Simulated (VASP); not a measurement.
Input:

```xyz
3
Lattice="1.7829 -3.0881 0.0000 1.7829 3.0881 0.0000 0.0000 0.0000 4.8233" Properties=species:S:1:pos:R:3 pbc="T T T"
Pt     3.5658     0.0000     4.8233
S      1.7829     1.0294     1.1980
S      1.7829    -1.0294     3.6253
```

These are PBEsol GGA, VASP's PBE PAW potentials (set 64) (plane waves; VASP) values and carry that method's errors. Settings: 480 eV cut-off, 10×10×6 Γ-centred mesh, Gaussian smearing of 0.050 eV, potentials Pt S.

Without a dispersion term in the relaxation, distances and binding between the weakly bound layers, chains or molecules are unreliable, and so is what depends on them.

Each row applies one change to this cell, which was relaxed at other settings and keeps the small stress of the first row; at a fixed cut-off the stress holds a Pulay part, so it need not integrate to ΔE exactly. Stress is in GPa, positive when the cell is compressed.

| change | ΔE (meV/atom) | σxx | σyy | σzz | largest shear component, with its sign (GPa) | largest force (eV/Å) |
|---|---|---|---|---|---|---|
| none | 0.0 | 0.01 | 0.01 | -0.07 | 0.00 | 0.004 |
| shear strain γ_xy = +0.5 % with the ions relaxed | 0.1 | -0.01 | -0.01 | -0.10 | -0.39 | 0.001 |
| shear strain γ_xy = -0.5 % with the ions relaxed | 0.1 | -0.01 | -0.01 | -0.10 | 0.39 | 0.001 |
| shear strain γ_xy = +1.0 % with the ions relaxed | 0.4 | -0.02 | -0.02 | -0.11 | -0.77 | 0.002 |
| shear strain γ_xy = -1.0 % with the ions relaxed | 0.4 | -0.02 | -0.02 | -0.11 | 0.77 | 0.002 |
| shear strain γ_xy = +1.5 % with the ions relaxed | 1.0 | -0.03 | -0.02 | -0.11 | -1.16 | 0.004 |
| shear strain γ_xy = -1.5 % with the ions relaxed | 1.0 | -0.03 | -0.02 | -0.11 | 1.16 | 0.004 |

Failed runs are left out, and for metals the shear rows, which the mesh's noise covers.

The compound is PtS2 in the 1T layered structure.
